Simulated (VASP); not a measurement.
# MoPd (Pm-3m) in VASP: single point with r2SCAN

Aim: the single point of MoPd with r2SCAN.

All numbers are computed with VASP 6.6.1; they aren't measurements. Logs are shortened: lines on timing, memory, paths and dates and some standing lists are left out, and cuts for length are marked.

### 1 The cell of the first run

The structure is cubic, space group Pm-3m (No. 221). The conventional cell has a = 3.139 Å, b = 3.139 Å, c = 3.139 Å, α = 90.00°, β = 90.00°, γ = 90.00°. Mo (site symmetry m-3m) has 8 Pd at 2.72 Å and 6 Mo at 3.14 Å within 3.6 Å. Pd (site symmetry m-3m) has 8 Mo at 2.72 Å and 6 Pd at 3.14 Å within 3.6 Å.

### 2 Single point, r2SCAN

POSCAR reads:

```
MoPd
1.0
    3.1386776981      0.0000000000      0.0000000000
    0.0000000000      3.1386776981      0.0000000000
    0.0000000000      0.0000000000      3.1386776981
Mo Pd
1 1
Direct
    0.0000000000      0.0000000000      0.0000000000
    0.5000000000      0.5000000000      0.5000000000
```

INCAR.step1 reads:

```
SYSTEM = MoPd
PREC     = Accurate       ! precision mode
ENCUT    = 520            ! plane-wave cutoff, eV
ISMEAR   = 0              ! smearing method
SIGMA    = 0.1            ! smearing width, eV
LREAL    = .FALSE.        ! projectors in reciprocal space
LASPH    = .TRUE.         ! aspherical terms in the spheres
NELM     = 80             ! most SCF steps
NBANDS   = 19             ! bands
GGA      = PE             ! functional
ALGO     = Normal         ! electronic algorithm
EDIFF    = 1E-4           ! SCF threshold, eV
LWAVE    = .TRUE.         ! write WAVECAR
LCHARG   = .FALSE.        ! write CHGCAR
```

INCAR.step2 reads:

```
SYSTEM = MoPd
PREC     = Accurate       ! precision mode
ENCUT    = 520            ! plane-wave cutoff, eV
EDIFF    = 1E-6           ! SCF threshold, eV
ISMEAR   = 0              ! smearing method
SIGMA    = 0.1            ! smearing width, eV
LREAL    = .FALSE.        ! projectors in reciprocal space
LASPH    = .TRUE.         ! aspherical terms in the spheres
NELM     = 80             ! most SCF steps
ALGO     = Normal         ! electronic algorithm
ISIF     = 2              ! what is computed and relaxed
LWAVE    = .FALSE.        ! write WAVECAR
LCHARG   = .TRUE.         ! write CHGCAR
METAGGA  = R2SCAN         ! meta-GGA
LMIXTAU  = .TRUE.       
LELF     = .TRUE.         ! ELF
LVHAR    = .TRUE.       
NBANDS   = 19             ! bands
ISTART   = 1
```

KPOINTS reads:

```
Automatic mesh
0
G
  18 18 18
  0 0 0
```

Potentials or basis: VASP PAW PBE potentials, release 64 (Mo_sv, Pd).

The run is started by

```
cat potpaw_PBE.64/Mo_sv/POTCAR potpaw_PBE.64/Pd/POTCAR > POTCAR
cp INCAR.step1 INCAR
mpirun -np 1 vasp_std > vasp.out
cp INCAR.step2 INCAR
mpirun -np 1 vasp_std > vasp.out
```

OUTCAR:

```text
SYSTEM = MoPd
   PREC = Accurate
   ENCUT = 520
   EDIFF = 1E-6
   ISMEAR = 0
   LREAL = .FALSE.
   LASPH = .TRUE.
   NELM = 80
   ISIF = 2
   METAGGA = R2SCAN
   ISTART = 1

 ion  position               nearest neighbor table
   1  0.000  0.000  0.000-   2 2.72   2 2.72   2 2.72   2 2.72   2 2.72   2 2.72   2 2.72   2 2.72

   2  0.500  0.500  0.500-   1 2.72   1 2.72   1 2.72   1 2.72   1 2.72   1 2.72   1 2.72   1 2.72

  LATTYP: Found a simple cubic cell.
 ALAT       =     3.1386776981

  Lattice vectors:

 A1 = (   3.1386776981,   0.0000000000,   0.0000000000)
 A2 = (   0.0000000000,   3.1386776981,   0.0000000000)
 A3 = (   0.0000000000,   0.0000000000,   3.1386776981)

Analysis of symmetry for initial positions (statically):
=====================================================================
 Subroutine PRICEL returns:
 Original cell was already a primitive cell.

 Routine SETGRP: Setting up the symmetry group for a
 simple cubic supercell.

 Subroutine GETGRP returns: Found 48 space group operations
 (whereof 48 operations were pure point group operations)
 out of a pool of 48 trial point group operations.

The static configuration has the point symmetry O_h .

Analysis of symmetry for dynamics (positions and initial velocities):
=====================================================================
 Subroutine PRICEL returns:
 Original cell was already a primitive cell.

 Routine SETGRP: Setting up the symmetry group for a
 simple cubic supercell.

 Subroutine GETGRP returns: Found 48 space group operations
 (whereof 48 operations were pure point group operations)
 out of a pool of 48 trial point group operations.

The dynamic configuration has the point symmetry O_h .

 Subroutine INISYM returns: Found 48 space group operations
 (whereof 48 operations are pure point group operations),
 and found     1 'primitive' translations

----------------------------------------------------------------------------------------

                                     Primitive cell

  volume of cell :      30.9200

  direct lattice vectors                    reciprocal lattice vectors
     3.138677698  0.000000000  0.000000000     0.318605507  0.000000000  0.000000000
     0.000000000  3.138677698  0.000000000     0.000000000  0.318605507  0.000000000
     0.000000000  0.000000000  3.138677698     0.000000000  0.000000000  0.318605507

  length of vectors
     3.138677698  3.138677698  3.138677698     0.318605507  0.318605507  0.318605507

  position of ions in fractional coordinates (direct lattice)
[... 71 lines left out ...]
   ISTART =      1    job   : 0-new  1-cont  2-samecut
   ICHARG =      0    charge: 1-file 2-atom 10-const
   ISPIN  =      1    spin polarized calculation?
   LNONCOLLINEAR =      F non collinear calculations
   LSORBIT =      F    spin-orbit coupling
   LASPH  =      T    aspherical Exc in radial PAW
   ENCUT  =  520.0 eV  38.22 Ry    6.18 a.u.   5.84  5.84  5.84*2*pi/ulx,y,z
   NELM   =     80;   NELMIN=  2; NELMDL=  0     # of ELM steps
   EDIFF  = 0.1E-05   stopping-criterion for ELM
   LREAL  =      F    real-space projection
[... 7 lines left out ...]
   TEBEG  =    0.0;   TEEND  =   0.0 temperature during run
   PSTRESS=    0.0 pullay stress
   NELECT =      24.0000    total number of electrons
   NUPDOWN=      -1.0000    fix difference up-down
   EMIN   =  10.00;   EMAX   =-10.00  energy-range for DOS
   EFERMI =   0.00;   METHOD = LEGACY
   ISMEAR =     0;   SIGMA  =   0.10  broadening in eV -4-tet -1-fermi 0-gaus
   EFERMI_NEDOS =   21; number of points for ismear=-14 and -15
   IALGO  =     38    algorithm
   IMIX   =      4    mixing-type and parameters
     AMIX     =   0.40;   BMIX     =  1.00
     AMIX_MAG =   1.60;   BMIX_MAG =  1.00
  volume/ion in A,a.u.               =      15.46       104.33
  Fermi-wavevector in a.u.,A,eV,Ry     =   1.504522  2.843134 30.797961  2.263586
  Thomas-Fermi vector in A             =   2.615491
   LORBIT       =      0    0 simple, 1 ext, 2 COOP (PROOUT), +10 PAW based schemes
   METAGGA = R2SCAN    functional components
   LHFCALC =     F    Hartree Fock is set to
   AEXX    =    0.0000 exact exchange contribution
   IVDW    =     0    specifies the selected vdW correction
   LEPSILON=     F    determine dielectric tensor
   LRPA    =     F    only Hartree local field effects (RPA)
 non-spin polarized calculation
 Gauss-broadening in eV      SIGMA  =   0.10
  energy-cutoff  :      520.00
  volume of cell :       30.92
 maximum number of plane-waves:       860
 NGX is ok and might be reduce to    24
   NGX = 11   NGY = 11   NGZ = 11

 number of electron      24.0000008 magnetization

 Free energy of the ion-electron system (eV)
  ---------------------------------------------------
  ext. energy  EPLUGINS =         0.00000000
  ---------------------------------------------------
  free energy    TOTEN  =       -47.96295932 eV

  energy without entropy =      -47.94747094  energy(sigma->0) =      -47.95521513

 E-fermi :  11.2838     XC(G=0): -14.3687

 val. band max:       11.2807440843   @ k =   0.2222   0.2222   0.0556
 cond. band min:      11.2860503527   @ k =   0.3889   0.3333   0.1111
 fundamental gap:      0.0053062684
 Fermi energy:        11.2838478831

 k-point     1 :       0.0000    0.0000    0.0000
  band No.  band energies     occupation
      1     -51.8049      2.00000
      2     -25.0065      2.00000
      3     -25.0065      2.00000
      4     -25.0065      2.00000
      5       3.3872      2.00000
      6       5.2117      2.00000
[... 505 lines left out ...]
      6       6.2187      2.00000
[... 11 lines left out ...]
     18      25.4266      0.00000
     19      27.0158      0.00000

 [... further k-points ...]

------------------------ aborting loop because EDIFF is reached ----------------------------------------

  FORCE on cell =-STRESS in cart. coord.  units (eV):
  Direction    XX          YY          ZZ          XY          YZ          ZX
  --------------------------------------------------------------------------------------
  -------------------------------------------------------------------------------------
  Total        0.1639203      0.1639203      0.1639203      0.0000000      0.0000000      0.0000000
  in kB        8.4938232      8.4938232      8.4938232      0.0000000      0.0000000      0.0000000
  external PRESSURE =       8.4938232 kB  Pullay stress =       0.0000000 kB

 VOLUME and BASIS-vectors are now :
 -----------------------------------------------------------------------------
  energy-cutoff  :      520.00
  volume of cell :       30.92
      direct lattice vectors                 reciprocal lattice vectors
     3.138677698  0.000000000  0.000000000     0.318605507  0.000000000  0.000000000
     0.000000000  3.138677698  0.000000000     0.000000000  0.318605507  0.000000000
     0.000000000  0.000000000  3.138677698     0.000000000  0.000000000  0.318605507

 POSITION                                       TOTAL-FORCE (eV/Angst)
 -----------------------------------------------------------------------------------
      0.00000      0.00000      0.00000         0.000000      0.000000      0.000000
      1.56934      1.56934      1.56934         0.000000      0.000000      0.000000
 -----------------------------------------------------------------------------------
    total drift:                                0.000000      0.000000     -0.000000

  FREE ENERGIE OF THE ION-ELECTRON SYSTEM (eV)
  ---------------------------------------------------
  free  energy   TOTEN  =       -47.9629593186 eV

  energy  without entropy=      -47.9474709419  energy(sigma->0) =      -47.95521513
```

OUTCAR.step1:

```text
SYSTEM = MoPd
   PREC = Accurate
   ENCUT = 520
   ISMEAR = 0
   LREAL = .FALSE.
   LASPH = .TRUE.
[... 751 lines left out ...]
      0.00000      0.00000      0.00000         0.000000      0.000000      0.000000
      1.56934      1.56934      1.56934         0.000000      0.000000      0.000000
 -----------------------------------------------------------------------------------
    total drift:                                0.000000      0.000000     -0.000000

  FREE ENERGIE OF THE ION-ELECTRON SYSTEM (eV)
  ---------------------------------------------------
  free  energy   TOTEN  =       -15.2239206274 eV

  energy  without entropy=      -15.2071031367  energy(sigma->0) =      -15.21551188
```

OSZICAR.step1:

```text
N       E                     dE             d eps       ncg     rms          rms(c)
DAV:   1     0.174538954204E+03    0.17454E+03   -0.13206E+04  8376   0.128E+03
DAV:   2    -0.127060093652E+02   -0.18724E+03   -0.18276E+03  9205   0.347E+02
DAV:   3    -0.163357851962E+02   -0.36298E+01   -0.35877E+01  9496   0.491E+01
DAV:   4    -0.163554086643E+02   -0.19623E-01   -0.19616E-01  9271   0.375E+00
DAV:   5    -0.163556601915E+02   -0.25153E-03   -0.25152E-03  9456   0.441E-01    0.148E+01
DAV:   6    -0.153510530195E+02    0.10046E+01   -0.26606E+00  8989   0.127E+01    0.469E+00
DAV:   7    -0.153361536471E+02    0.14899E-01   -0.11712E+00  9107   0.821E+00    0.353E+00
DAV:   8    -0.152285085254E+02    0.10765E+00   -0.37499E-01  9005   0.482E+00    0.122E+00
DAV:   9    -0.152241150214E+02    0.43935E-02   -0.89077E-03  9134   0.857E-01    0.211E-01
DAV:  10    -0.152239140721E+02    0.20095E-03   -0.10786E-03  9200   0.275E-01    0.719E-02
DAV:  11    -0.152239206274E+02   -0.65552E-05   -0.53262E-05  4861   0.780E-02
   1 F= -.15223921E+02 E0= -.15215512E+02  d E =-.168175E-01
```

Wall time 3.6 min (1 thread of AMD EPYC 9R45 (Zen 5), shared host); peak memory 0.22 GiB.

Results:

- Free energy: -47.9630 eV
- Pressure: 0.8 GPa
- Band gap on the k mesh: zero (bands 12 and 13 overlap by 1.59 eV)

Levels at points of the mesh, in eV from the Fermi level:
| k point | band 8 | band 9 | band 10 | band 11 | band 12 | band 13 | band 14 | band 15 | band 16 | band 17 |
| --- | --- | --- | --- | --- | --- | --- | --- | --- | --- | --- |
| (0.00, 0.00, 0.00) | -3.38 | -3.38 | -3.38 | -0.16 | -0.16 | 2.36 | 2.36 | 2.36 | 8.97 | 8.97 |
| (0.50, 0.00, 0.00) | -3.41 | -3.41 | -2.71 | -2.45 | -0.55 | -0.55 | -0.24 | 1.25 | 3.64 | 15.47 |
| (0.50, 0.50, 0.00) | -4.66 | -1.89 | -1.14 | 0.39 | 1.04 | 1.04 | 2.44 | 2.44 | 2.55 | 9.76 |
| (0.50, 0.50, 0.50) | -3.10 | -3.10 | -3.10 | -1.84 | -1.84 | 2.66 | 2.66 | 7.14 | 9.42 | 9.42 |

Caveat: the PAW data sets were made with another functional, which shifts forces and pressure a little.
